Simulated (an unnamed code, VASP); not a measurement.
**Cross-check of Be2Si between VASP and the unnamed code**

Wanted: the spread between two codes on one cell, functional and k mesh. The cell is generated by rule, not measured, and may not be a known phase. The cell is taken from a series of runs on this material, whose earlier steps may have relaxed, scaled, displaced or heated it; both programs get it as it stands.

Program: the unnamed code. Level of theory: plane waves, with VASP 6.6.1 beside it; PBEsol. Results are calculated unless marked as measured.

The structure was built from a prototype and need not be the compound's stable phase.

## 1. Set-up

It takes space group P4/nmm (No. 129, tetragonal). Conventional cell: a = 3.605 Å, b = 3.605 Å, c = 5.006 Å, α = 90.00°, β = 90.00°, γ = 90.00°. Si has 9 Be at 2.21 to 2.55 Å nearest. Nearest to Be lie 5 Si at 2.21 to 2.55 Å and 4 Be at 2.25 Å. Be has 4 Be at 2.25 Å and 4 Si at 2.31 Å nearest. Farther neighbours are not listed.

As a file:

```cif
data_structure
_symmetry_space_group_name_H-M 'P 1'
_symmetry_Int_Tables_number 1
_cell_length_a 3.6053
_cell_length_b 3.6053
_cell_length_c 5.0061
_cell_angle_alpha 90.000
_cell_angle_beta 90.000
_cell_angle_gamma 90.003
_cell_volume 65.07
loop_
_atom_site_label
_atom_site_type_symbol
_atom_site_fract_x
_atom_site_fract_y
_atom_site_fract_z
_atom_site_occupancy
Si1 Si 0.75000 0.25000 0.79002 1
Si2 Si 0.25000 0.75000 0.20998 1
Be3 Be 0.25000 0.75000 0.76842 1
Be4 Be 0.25000 0.25000 0.50000 1
Be5 Be 0.75000 0.25000 0.23158 1
Be6 Be 0.75000 0.75000 0.50000 1
```

## 2. The unnamed code: zone-centre phonons, PBEsol

The unnamed code runs on its default PAW (the set named soft_2) files.

Second derivatives magnify differences that forces hide, and they need a tight electronic threshold.

Input file input.yaml:

```yaml
crystal:
  lattice:
    - [2.5492875733, -2.5494025062, 0.0]
    - [2.5492875733, 2.5494025062, 0.0]
    - [0.0, 0.0, 5.006060111]
  atoms:
    - { symbol: Si, position: [0.75, 0.25, 0.7900235156] }
    - { symbol: Si, position: [0.25, 0.75, 0.2099764844] }
    - { symbol: Be, position: [0.25, 0.75, 0.7684221779] }
    - { symbol: Be, position: [0.25, 0.25, 0.5] }
    - { symbol: Be, position: [0.75, 0.25, 0.2315778221] }
    - { symbol: Be, position: [0.75, 0.75, 0.5] }
kpoints:
  mp_grid: { grid: [10, 10, 8] }
hamiltonian:
  xc: pbesol
scf:
  occupations: { method: fixed }
output:
  eigenvalues: true
phonons:
  method: dfpt
```

Launch:

```sh
$ dft run input.yaml --threads 8 --pin off --max-ram 14336MiB --backend cpu --events-out ev --progress --plain --runs-dir out
```

Numbers of over 12 decimals in the logs are rounded to 6 here.

Output:

```text
Warning: 8 symmetry operations that the atoms keep within the bar at which the run's group was sought (crystal.symmetry.tolerance 1.0e-5, or twice it) were not taken beside the 8 unitary ones that the detection took (of a slab, those that keep its plane). If the more symmetric cell is meant, write the vectors of crystal.lattice to more decimals, or, with the positions in fractional coordinates, give it by lengths and [...]
zone centre: on kpoints.mp_grid the ground state, and the responses unless they are solved on pairs of k-points, stand on 260 of the mesh's 800 k-points, reduced under 2 symmetry operations, with k and −k counted as one. Each operation leaves every solved displacement unchanged or reverses it
Engine: dft, aarch64-unknown-linux-gnu
Pseudopotentials: kind: paw
Pseudopotential: Si, paw, valence charge 4, recommended cutoff 420 eV (normal), Si.paw
Pseudopotential: Be, paw, valence charge 2, recommended cutoff 420 eV (normal), Be.paw
Functional definition: PBEsol
  exchange = pbesol_x
  correlation = pbesol_c
Crystal: 6 atoms, lattice volume = 65.070 Å³
Basis set: ecut = 420 eV, 1265 PW (Γ), exchange–correlation on 60×60×72 points (8 copies of the dense FFT grid, shifted against one another)
Bands: 14, of which v1, the nominal top of the filled ones, is band 8 counted from 1 (7 counted from 0)
Symmetry: 8 space group operations
k-points: 260 of 800 (irreducible under 2 space group operations, time reversal used)
Non-local potential: Si, projectors of the file, l = 0: 2, l = 1: 2, l = 2: 2
Non-local potential: Be, projectors of the file, l = 0: 2, l = 1: 2, l = 2: 1
PAW form: soft (Blöchl's): semilocal exchange-correlation on the pseudo side does not see the compensation charge
PAW frozen core: Si, regenerated for the run's functional, and the local potential with it (the file was generated under x = pbe(κ = 0.804, μ = 0.219515), c = pbe(β = 0.066725))
PAW frozen core: Be, regenerated for the run's functional, and the local potential with it (the file was generated under x = pbe(κ = 0.804, μ = 0.219515), c = pbe(β = 0.066725))
PAW one-centre angular grid: Si, 110 points (default); XC on 64 Gauss nodes
PAW one-centre angular grid: Be, 110 points (default); XC on 64 Gauss nodes
Initial density: superposition of atomic densities (neutral atoms: chi_scale 0, normalization atom), corrected by the library's trained network
Initial wavefunctions: pseudopotential atomic-orbital guess
Functional: x = pbesol(κ = 0.804, μ = 0.123457), c = pbesol(β = 0.046)
SCF iter   1: F=—  HF=-1602.690584 eV  |F-HF|=—  |Δ(HF+E_count)|=         —  Δρ=3.98e-3  dr2=2.27e-2  ethr=1.77e-3  ⟨swp⟩=5.0  Hψ=19751  notcnv=0  defer=995
preconditioner: auto → none  [insulator: Δε(μ)=0.002 eV  Ē_g=8.400 eV  n_scr=14 (ndim 8)  ℏωp=18.4 eV  f_vac=0.000  ε∞_Penn≈5.8]
SCF iter   2: F=—  HF=-1602.687914 eV  |F-HF|=—  |Δ(HF+E_count)|=   2.67e-3  Δρ=2.48e-3  dr2=1.44e-2  ethr=1.42e-4  ⟨swp⟩=2.2  Hψ=7026  notcnv=0  defer=1038
SCF iter   3: F=—  HF=-1602.684883 eV  |F-HF|=—  |Δ(HF+E_count)|=   3.03e-3  Δρ=1.03e-3  dr2=6.42e-4  ethr=8.98e-5  ⟨swp⟩=2.3  Hψ=5014  notcnv=0  defer=1040
SCF iter   4: F=—  HF=-1602.684752 eV  |F-HF|=—  |Δ(HF+E_count)|=   1.31e-4  Δρ=3.45e-4  dr2=4.63e-5  ethr=4.01e-6  ⟨swp⟩=2.2  Hψ=4432  notcnv=0  defer=1028
SCF iter   5: F=—  HF=-1602.684746 eV  |F-HF|=—  |Δ(HF+E_count)|=   6.83e-6  Δρ=4.84e-5  dr2=7.84e-7  ethr=2.89e-7  ⟨swp⟩=1.7  Hψ=4303  notcnv=0  defer=447
SCF iter   6: F=—  HF=-1602.684746 eV  |F-HF|=—  |Δ(HF+E_count)|=   3.31e-7  Δρ=4.76e-6  dr2=1.42e-8  ethr=4.90e-9  ⟨swp⟩=2.0  Hψ=4974  notcnv=0  defer=440
SCF iter   7: F=-1602.684746 eV  HF=-1602.684746 eV  |F-HF|=3.50e-11  |Δ(HF+E_count)|=   1.68e-9  Δρ=5.24e-7  dr2=7.13e-11  ethr=1.00e-12  ⟨swp⟩=10.0  Hψ=27880  notcnv=0
SCF 1 converged in 7 iterations: F = -1602.684746 eV  dr2 = 7.13e-11
  greatest PAW one-centre occupation: 0.645 electrons in one spin orbital (limit 2), on the Si atom at site 1 (counted from 0), in its partial waves of l = 0
DFPT response loops at Γ: preconditioner auto → none (the input reference at scf.mixing.eps_inf says where Resta's filter doesn't serve); β = 0.50; Broyden in place of MSR1
SCF converged after 7 iterations
Free energy (F): -1602.684746 eV
Harris-Foulkes:  -1602.684746 eV  (|F-HF|=3.50e-11)
Internal energy: -1602.684746 eV  (E = F + TS)
E sigma→0 (E₀):  -1602.684746 eV
Fermi energy:    9.484329 eV
--- Per-component energies (eV) ---
  E_band       = 51.426585
  E_kinetic    = 164.296035
  E_local      = -7.267923  (includes V_loc(G=0)·N_el)
  E_nonlocal   = 69.398047
  E_hartree    = 6.387773
  E_xc         = -188.566502
  E_vxc        = -177.822805  (∫ρ·V_xc dr)
  E_paw        = -1226.348072  (= ΣΔE_a)
  E_vpaw       = -9.952327  (= ΣTr[D̂ρ^β])
  E_aug_tail   = 0.000010  (compensation charges beyond the density's cutoff)
  E_ewald      = -420.685361
  E_core_change = 0.101247  (= ΣΔE_core)
  E_smearing   = -0.000000  (= −TS)
  E_closure    = -0.000000  (closes the sum)
  Σ components = -1602.684746   (vs F -1602.684746, Δ=0.00e0)
--- Band table (eV; the first three rows and the last of 260) ---
  k-point 0: bands = [... 4 lower, 4.3987, 7.2882, 9.1118, 9.3899, 9.4204, 9.4209, 11.0093, 11.5335, ... 2 higher]
  k-point 1: bands = [... 4 lower, 4.4671, 7.3415, 8.8567, 8.8572, 8.9653, 9.4188, 10.9434, 12.2581, ... 2 higher]
  k-point 2: bands = [... 4 lower, 4.6597, 7.4975, 7.9687, 7.9692, 8.5831, 9.4985, 10.7781, 11.9498, ... 2 higher]
  k-point 259: bands = [... 4 lower, 2.7509, 2.7511, 3.3092, 3.3097, 11.0411, 11.0415, 13.0082, 13.0085, ... 2 higher]
--- Phonons (Γ-DFPT): 9 representative perturbations + reference, on 260 of 800 k-points (Σ response iterations 27) ---
  k mesh reduced under 2 symmetry operations, with k and −k counted as one. Each operation leaves every solved displacement unchanged or reverses it
  ASR residual: 2.857e-4 → 0.000e0 eV/Å²; symmetrization residual: 1.213e-7 eV/Å²
  ASR residual per site (eV/Å²): 2.20e-4 2.20e-4 2.86e-4 6.13e-5 2.86e-4 6.13e-5
  Γ frequencies (cm⁻¹): -199.92 -199.82 -83.28 -81.79 0.00 0.00 0.00 149.71 149.82 295.22 439.98 440.01 494.55 494.57 517.20 518.98 532.97 549.26
  non-analytic LO–TO correction: not included (Born effective charges unavailable; polar crystals: no LO–TO splitting at Γ)
```

Run time: 20 s. Hardware: 8 threads of Arm Neoverse V2, shared host; peak memory 1.1 GiB.

Reading the cycles: dr2 is the Hartree energy of the density residual (eV), the measure of convergence; HF is the Harris–Foulkes estimate of the energy, which meets the free energy F at convergence.

## 3. VASP: zone-centre phonons, PBEsol

The same cell, functional and mesh now go to VASP, with its own data sets.

Lines of VASP's logs that name or quote its potential files are left out.

Input file INCAR:

```
SYSTEM = Be2Si
PREC = Accurate
ENCUT = 600
EDIFF = 1E-08
NELM = 120
ISMEAR = 0
SIGMA = 0.01
LREAL = .FALSE.
ALGO = Normal
GGA = PS
NBANDS = 14
LORBIT = 11
LWAVE = .FALSE.
LCHARG = .FALSE.
ISIF = 2
IBRION = 8
LASPH = .TRUE.
GGA_COMPAT = .FALSE.
KPAR = 2
```

Input file POSCAR:

```
Be2Si
1.0
    2.5492875733     -2.5494025062      0.0000000000
    2.5492875733      2.5494025062      0.0000000000
    0.0000000000      0.0000000000      5.0060601110
Si Be
2 4
Direct
    0.7500000000      0.2500000000      0.7900235156
    0.2500000000      0.7500000000      0.2099764844
    0.2500000000      0.7500000000      0.7684221779
    0.2500000000      0.2500000000      0.5000000000
    0.7500000000      0.2500000000      0.2315778221
    0.7500000000      0.7500000000      0.5000000000
```

Input file KPOINTS:

```
Automatic mesh
0
Gamma
10 10 8
0 0 0
```

PAW data sets: Si and Be (PBE family, release 64).

Launch:

```sh
$ mpirun -np 2 vasp_std
```

Output:

```text
[banner, memory and clock lines left out]
running    2 mpi-ranks, on    1 nodes
 distrk:  each k-point on    1 cores,    2 groups
 distr:  one band on    1 cores,    1 groups

 POSCAR found type information on POSCAR SiBe
 POSCAR found :  2 types and       6 ions
|                                                                             |
|               ----> ADVICE to this user running VASP <----                  |
|                                                                             |
|     You enforced a specific xc type in the INCAR file but a different       |
|     [... a line on the potential file left out ...]
|     I HOPE YOU KNOW WHAT YOU ARE DOING!                                     |
|                                                                             |

 LDA part: xc-table for (Slater+PW92), standard interpolation
 POSCAR, INCAR and KPOINTS ok, starting setup
 FFT: planning ... GRIDC
 FFT: planning ... GRID_SOFT
 FFT: planning ... GRID
 WAVECAR not read
 entering main loop
       N       E                     dE             d eps       ncg     rms          rms(c)
DAV:   1     0.208519706467E+02    0.20852E+02   -0.68184E+03  4340   0.108E+03
DAV:   2    -0.244156390633E+02   -0.45268E+02   -0.41286E+02  5696   0.160E+02
DAV:   3    -0.264734434650E+02   -0.20578E+01   -0.19614E+01  6172   0.311E+01
DAV:   4    -0.265064434080E+02   -0.33000E-01   -0.32891E-01  5322   0.440E+00
DAV:   5    -0.265070857444E+02   -0.64234E-03   -0.64208E-03  6164   0.564E-01    0.547E+00
DAV:   6    -0.260780977338E+02    0.42899E+00   -0.71843E-01  5054   0.505E+00    0.306E+00
DAV:   7    -0.260321138885E+02    0.45984E-01   -0.16051E-01  6034   0.247E+00    0.110E+00
DAV:   8    -0.260237513521E+02    0.83625E-02   -0.75149E-03  5192   0.645E-01    0.265E-01
DAV:   9    -0.260231270339E+02    0.62432E-03   -0.10366E-03  5784   0.231E-01    0.920E-02
DAV:  10    -0.260231196758E+02    0.73580E-05   -0.10492E-04  5366   0.724E-02    0.312E-02
DAV:  11    -0.260231212446E+02   -0.15688E-05   -0.80976E-06  5896   0.201E-02    0.149E-02
DAV:  12    -0.260231181564E+02    0.30882E-05   -0.71313E-06  5348   0.143E-02    0.512E-03
DAV:  13    -0.260231181446E+02    0.11789E-07   -0.42816E-07  6058   0.440E-03    0.130E-03
DAV:  14    -0.260231181782E+02   -0.33588E-07   -0.13611E-07  5270   0.186E-03    0.331E-04
DAV:  15    -0.260231181936E+02   -0.15446E-07   -0.75975E-09  3646   0.552E-04    0.107E-04
DAV:  16    -0.260231181911E+02    0.25723E-08   -0.54262E-10  3112   0.249E-04
   1 F= -.26023118E+02 E0= -.26023078E+02  d E =-.797417E-04
 Linear response reoptimize wavefunctions to high precision
DAV:   1    -0.260231181910E+02    0.10493E-09   -0.49817E-11  3820   0.740E-05
DAV:   2    -0.260231181910E+02   -0.80718E-11   -0.10032E-11  3016   0.371E-05
 Linear response DOF=           9
 Linear response progress:
  Degree of freedom:   1/  9
       N       E                     dE             d eps       ncg     rms          rms(c)
RMM:   1    -0.203878662838E-01   -0.20388E-01    0.22783E-02 15462   0.859E-01
RMM:   2    -0.182559017827E-01    0.21320E-02   -0.10007E-03 10180   0.200E-01    0.683E-02
RMM:   3    -0.183354651514E-01   -0.79563E-04   -0.17590E-04 10432   0.577E-02    0.359E-02
RMM:   4    -0.185088020433E-01   -0.17334E-03   -0.85596E-05 10481   0.393E-02    0.894E-03
RMM:   5    -0.185036422003E-01    0.51598E-05    0.23283E-06 10861   0.879E-03    0.131E-03
RMM:   6    -0.185097466900E-01   -0.61045E-05   -0.11718E-06 10756   0.194E-03    0.766E-04
RMM:   7    -0.185076180695E-01    0.21286E-05   -0.33760E-07 11020   0.665E-04    0.210E-04
RMM:   8    -0.185086923173E-01   -0.10742E-05   -0.95195E-09 10992   0.223E-04    0.395E-05
RMM:   9    -0.185084655893E-01    0.22673E-06    0.52843E-08 11338   0.557E-05    0.466E-06
RMM:  10    -0.185084550897E-01    0.10500E-07    0.54112E-08 11546   0.173E-05    0.156E-06
RMM:  11    -0.185084670019E-01   -0.11912E-07    0.60422E-08 10694   0.125E-05    0.347E-07
RMM:  12    -0.185084664364E-01    0.56543E-09    0.51027E-08  7593   0.110E-05    0.104E-07
 first order change of Fermi-energy  -0.16917E-03
 force on displaced ion       1 direction 1 :  -4.589   0.000   0.001
 Linear response progress:
  Degree of freedom:   2/  9
       N       E                     dE             d eps       ncg     rms          rms(c)
RMM:   1    -0.203873940122E-01   -0.20387E-01    0.22780E-02 15460   0.859E-01
RMM:   2    -0.182556745893E-01    0.21317E-02   -0.10010E-03 10178   0.200E-01    0.683E-02
RMM:   3    -0.183352157066E-01   -0.79541E-04   -0.17601E-04 10429   0.577E-02    0.359E-02
RMM:   4    -0.185085629086E-01   -0.17335E-03   -0.85651E-05 10482   0.393E-02    0.894E-03
RMM:   5    -0.185033728564E-01    0.51901E-05    0.24397E-06 10861   0.879E-03    0.131E-03
RMM:   6    -0.185094971937E-01   -0.61243E-05   -0.11164E-06 10757   0.194E-03    0.767E-04
RMM:   7    -0.185073691733E-01    0.21280E-05   -0.28859E-07 11027   0.666E-04    0.209E-04
RMM:   8    -0.185084443826E-01   -0.10752E-05    0.24941E-08 11008   0.223E-04    0.396E-05
RMM:   9    -0.185082176613E-01    0.22672E-06    0.93272E-08 11349   0.563E-05    0.466E-06
RMM:  10    -0.185082111027E-01    0.65586E-08   -0.20301E-08 11548   0.179E-05    0.155E-06
 first order change of Fermi-energy   0.68154E-04
[...]
Degree of freedom:   5/  9
       N       E                     dE             d eps       ncg     rms          rms(c)
RMM:   1    -0.100037718298E-01   -0.10004E-01    0.44209E-03 15571   0.520E-01
RMM:   2    -0.955156715545E-02    0.45220E-03   -0.35105E-04 10238   0.118E-01    0.717E-02
RMM:   3    -0.946506602270E-02    0.86501E-04   -0.21780E-04 10239   0.635E-02    0.345E-02
RMM:   4    -0.958989827591E-02   -0.12483E-03   -0.13887E-04 10258   0.497E-02    0.577E-03
RMM:   5    -0.960090091790E-02   -0.11003E-04   -0.39846E-06 10761   0.111E-02    0.106E-03
RMM:   6    -0.960635732260E-02   -0.54564E-05   -0.56341E-07 10789   0.266E-03    0.517E-04
RMM:   7    -0.960389627430E-02    0.24610E-05   -0.55112E-08 10866   0.101E-03    0.111E-04
RMM:   8    -0.960415720560E-02   -0.26093E-06   -0.19139E-08 11197   0.167E-04    0.214E-05
RMM:   9    -0.960409648070E-02    0.60725E-07   -0.17069E-08 11176   0.400E-05    0.676E-06
RMM:  10    -0.960408264129E-02    0.13839E-07   -0.16749E-08 11524   0.148E-05    0.133E-06
RMM:  11    -0.960408963194E-02   -0.69906E-08   -0.17939E-08 10273   0.957E-06    0.276E-07
 first order change of Fermi-energy  -0.17225E-03
 force on displaced ion       3 direction 2 :  -0.000  -2.567  -0.000
 Linear response progress:
  Degree of freedom:   6/  9
       N       E                     dE             d eps       ncg     rms          rms(c)
RMM:   1    -0.122599629522E-01   -0.12260E-01    0.11693E-02 10537   0.608E-01
RMM:   2    -0.114878682951E-01    0.77209E-03   -0.57622E-04  6894   0.139E-01    0.920E-02
RMM:   3    -0.111824359586E-01    0.30543E-03   -0.65559E-04  6758   0.991E-02    0.385E-02
RMM:   4    -0.112578712995E-01   -0.75435E-04   -0.76720E-05  7162   0.395E-02    0.148E-02
RMM:   5    -0.113035766295E-01   -0.45705E-04   -0.98024E-06  7120   0.142E-02    0.335E-03
RMM:   6    -0.113131924504E-01   -0.96158E-05    0.31441E-07  7311   0.369E-03    0.871E-04
RMM:   7    -0.113116716077E-01    0.15208E-05   -0.40218E-07  7213   0.122E-03    0.227E-04
RMM:   8    -0.113118976507E-01   -0.22604E-06    0.78920E-08  7549   0.314E-04    0.510E-05
RMM:   9    -0.113118343400E-01    0.63311E-07    0.95586E-09  7534   0.646E-05    0.175E-05
RMM:  10    -0.113118118696E-01    0.22470E-07    0.18282E-08  7791   0.258E-05    0.629E-06
RMM:  11    -0.113118208009E-01   -0.89312E-08    0.34721E-08  7564   0.124E-05    0.237E-06
 first order change of Fermi-energy   0.74285E+00
 force on displaced ion       3 direction 3 :   0.000   0.000  -8.696
 Linear response progress:
  Degree of freedom:   7/  9
       N       E                     dE             d eps       ncg     rms          rms(c)
RMM:   1    -0.116460254050E-01   -0.11646E-01    0.88089E-03 16024   0.567E-01
RMM:   2    -0.108807662429E-01    0.76526E-03   -0.42760E-04 10180   0.129E-01    0.816E-02
RMM:   3    -0.107266192026E-01    0.15415E-03   -0.31776E-04 10290   0.763E-02    0.396E-02
RMM:   4    -0.108575867920E-01   -0.13097E-03   -0.21194E-04 10289   0.622E-02    0.589E-03
RMM:   5    -0.108690575915E-01   -0.11471E-04   -0.58513E-06 10789   0.129E-02    0.107E-03
RMM:   6    -0.108740297534E-01   -0.49722E-05   -0.84464E-07 10812   0.288E-03    0.568E-04
RMM:   7    -0.108716360056E-01    0.23937E-05   -0.60330E-08 10857   0.109E-03    0.980E-05
RMM:   8    -0.108720380760E-01   -0.40207E-06   -0.31788E-08 11255   0.195E-04    0.371E-05
RMM:   9    -0.108719708917E-01    0.67184E-07   -0.18060E-09 11177   0.423E-05    0.693E-06
RMM:  10    -0.108719562902E-01    0.14601E-07   -0.42529E-09 11603   0.179E-05    0.234E-06
RMM:  11    -0.108719546306E-01    0.16596E-08   -0.44499E-09 10330   0.905E-06    0.764E-07
 first order change of Fermi-energy  -0.98104E-05
 force on displaced ion       4 direction 1 :  -5.436  -0.000   0.000
 Linear response progress:
  Degree of freedom:   8/  9
       N       E                     dE             d eps       ncg     rms          rms(c)
RMM:   1    -0.116466439231E-01   -0.11647E-01    0.88078E-03 16025   0.567E-01
RMM:   2    -0.108812175260E-01    0.76543E-03   -0.42748E-04 10179   0.129E-01    0.816E-02
RMM:   3    -0.107272622862E-01    0.15396E-03   -0.31869E-04 10289   0.762E-02    0.396E-02
RMM:   4    -0.108581316684E-01   -0.13087E-03   -0.21242E-04 10289   0.622E-02    0.589E-03
RMM:   5    -0.108695501958E-01   -0.11419E-04   -0.58581E-06 10787   0.129E-02    0.107E-03
RMM:   6    -0.108745197764E-01   -0.49696E-05   -0.84054E-07 10811   0.288E-03    0.568E-04
RMM:   7    -0.108721268186E-01    0.23930E-05   -0.51964E-08 10858   0.109E-03    0.979E-05
RMM:   8    -0.108725282743E-01   -0.40146E-06   -0.24736E-08 11260   0.194E-04    0.370E-05
RMM:   9    -0.108724614074E-01    0.66867E-07    0.54738E-09 11185   0.418E-05    0.693E-06
RMM:  10    -0.108724467744E-01    0.14633E-07    0.58937E-09 11588   0.175E-05    0.234E-06
RMM:  11    -0.108724451260E-01    0.16484E-08    0.10874E-09 10374   0.865E-06    0.764E-07
 first order change of Fermi-energy   0.54201E-05
 force on displaced ion       4 direction 2 :   0.000  -5.437   0.000
 Linear response progress:
  Degree of freedom:   9/  9
       N       E                     dE             d eps       ncg     rms          rms(c)
RMM:   1    -0.142276702544E-01   -0.14228E-01    0.12773E-02 18894   0.648E-01
RMM:   2    -0.126226766854E-01    0.16050E-02   -0.14495E-03 11723   0.164E-01    0.929E-02
RMM:   3    -0.121868514940E-01    0.43583E-03   -0.78927E-04 11643   0.106E-01    0.404E-02
RMM:   4    -0.122499364690E-01   -0.63085E-04   -0.74864E-05 12164   0.398E-02    0.163E-02
RMM:   5    -0.123115704964E-01   -0.61634E-04   -0.20497E-05 11927   0.185E-02    0.209E-03
RMM:   6    -0.123158082832E-01   -0.42378E-05   -0.11445E-06 12525   0.371E-03    0.810E-04
RMM:   7    -0.123140672052E-01    0.17411E-05   -0.25040E-07 12190   0.998E-04    0.280E-04
RMM:   8    -0.123146078378E-01   -0.54063E-06   -0.72858E-08 12630   0.300E-04    0.699E-05
RMM:   9    -0.123146231959E-01   -0.15358E-07   -0.14613E-07 12850   0.588E-05    0.199E-05
RMM:  10    -0.123146202734E-01    0.29225E-08   -0.13272E-07 13088   0.214E-05    0.292E-06
RMM:  11    -0.123146138503E-01    0.64231E-08   -0.12543E-07 12125   0.122E-05    0.119E-06
RMM:  12    -0.123146158685E-01   -0.20182E-08   -0.14244E-07  9907   0.106E-05    0.381E-07
RMM:  13    -0.123146163768E-01   -0.50824E-09   -0.10959E-07  7189   0.103E-05    0.684E-08
 first order change of Fermi-energy  -0.16846E-03
 force on displaced ion       4 direction 3 :   0.000   0.000  -8.506
 Linear response finished
```

[end of part 1 of 2]

[Lines on the potential files, build, host, timing and source positions are cut from VASP's logs without a mark.]

[Logs are printed without paths, hosts, clocks, repeated set-up lines and the standing remarks that a program may print on its own settings, such as how far it seeks lower states.]

[Hosts, paths, dates, database ids (printed as entryN), source tags and the programs' standing remarks are cut or masked in the printed files.]

[VASP runs that did not converge can be left out without a line of their own.]
